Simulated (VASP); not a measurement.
Si3P4:

```
Si P
1.0
    -2.46500    2.46500    4.93000
     2.46500   -2.46500    4.93000
     2.46500    2.46500   -4.93000
Si P
3 4
Direct
  0.75000 0.25000 0.50000
  0.25000 0.75000 0.50000
  0.50000 0.50000 0.00000
  0.38500 0.87500 0.00000
  0.87500 0.38500 0.00000
  0.12500 0.12500 0.51000
  0.61500 0.61500 0.49000
```

The cell was built by a generator and needn't be a form met in nature.

```yaml
Program: VASP 6.6.1
Task: relaxation of cell and atoms
Functional: PBE
Potentials_or_basis: VASP PAW PBE potentials, release 64 (Si, P)
Cutoff: 520 eV
k_mesh: 4 × 4 × 4
Occupations: gaussian, width 0.15 eV
Spin: no spin polarisation
```

At the start: pressure 24.2 GPa; volume 17.12 Å³/atom.

Question: How do energy, volume and symmetry change on relaxing?

Answer: Over 10 steps the energy falls by 316.1 meV/atom and the volume is 19.07 Å³/atom (+11.4 %); space group I-42m (No. 121, to 0.05 Å).

Step by step:
| step | energy change (eV) | largest force (eV/Å) | pressure (GPa) | volume (Å³) |
| --- | --- | --- | --- | --- |
| 1 | 0.0000 | 2.8675 | 24.19 | 119.82 |
| 2 | -0.8121 | 0.4217 | -10.79 | 170.47 |
| 3 | -1.9386 | 0.6833 | -1.83 | 144.70 |
| 4 | -1.9404 | 0.7250 | -1.42 | 143.97 |
| 5 | -1.9403 | 0.7544 | -1.10 | 143.45 |
| 6 | -2.0427 | 0.5928 | -0.70 | 141.30 |
| 7 | -2.1586 | 0.5840 | 0.49 | 135.44 |
| 8 | -2.2109 | 0.1312 | -0.50 | 134.85 |
| 9 | -2.2109 | 0.1306 | -0.49 | 134.85 |
| 10 | -2.2128 | 0.0355 | 0.47 | 133.48 |

Final structure:
```xyz
7
Lattice="-2.5574 2.5574 5.1024 2.5574 -2.5574 5.1024 2.5574 2.5574 -5.1024" Properties=species:S:1:pos:R:3 pbc="T T T"
Si    0.0000    2.5574    2.5512
Si    2.5574    0.0000    2.5512
Si    2.5574    2.5574    0.0000
P     1.3750   -1.3750    6.2671
P    -1.3750    1.3750    6.2671
P     1.1823    1.1823   -1.1646
P     1.3750    1.3750    3.9378
```

Caveat: the k mesh is coarse (spacing up to 0.45 Å⁻¹), so the values aren't converged.

Cost: the PBE cell relaxation behind this (7 atoms in its input) needed 49 s of wall time on 4 MPI ranks of Intel Xeon 6975P-C (Granite Rapids). The command was `mpirun -np 4 vasp_std > vasp.out`. The host was shared with other jobs, which can slow a run.
